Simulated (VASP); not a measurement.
# AlH₃S: self-consistent run

AlH₃S, molecule in box, 5 atoms in the cell. RPBE; PAW potentials Al, S, H (PBE set).

The cell is changed on purpose: last atom moved by 0.08 Å along z.

What the run is for: forces.

## Input

INCAR:
```
  ADDGRID = False
  ALGO = Normal
  EDIFF = 1E-8
  EFERMI = MIDGAP
  ENCUT = 590
  GGA = RP
  GGA_COMPAT = False
  ISIF = 0
  ISMEAR = 0
  LASPH = True
  LCHARG = False
  LREAL = False
  LWAVE = False
  NBANDS = 32
  NELM = 120
  NELMDL = -8
  PREC = Accurate
  SIGMA = 0.03
```

KPOINTS:
```
k-points
0
Gamma
  1 1 1
```

POSCAR:
```
AlH3S
1.0
   13.0000000000      0.0000000000      0.0000000000
    0.0000000000     11.0000000000      0.0000000000
    0.0000000000      0.0000000000     12.0000000000
Al S H
1 1 3
Direct
    0.4544538500      0.4939863600      0.5068500000
    0.5887000000      0.4686318200      0.6133750000
    0.3494076900      0.4407227300      0.5512500000
    0.4679153800      0.5630954500      0.3922916700
    0.6525923100      0.5259863600      0.5494083400
```

Commands:
```
cat potpaw_PBE.64/Al/POTCAR potpaw_PBE.64/S/POTCAR potpaw_PBE.64/H/POTCAR > POTCAR
mpirun -np 1 vasp_gam > vasp.out
```

## Result

- Gap on the mesh (eV): 4.566
- Fermi level (eV): -4.144

Levels at the zone centre (eV from the valence top there):

| 1 | 2 | 3 |
|---|---|---|
| -0.674 | 0.000 | 4.566 |

The largest force is 1.657 eV/A.

VASP 6.6.1 took 170 s on 1 core (Intel Xeon 6975P-C (Granite Rapids)), a shared host.
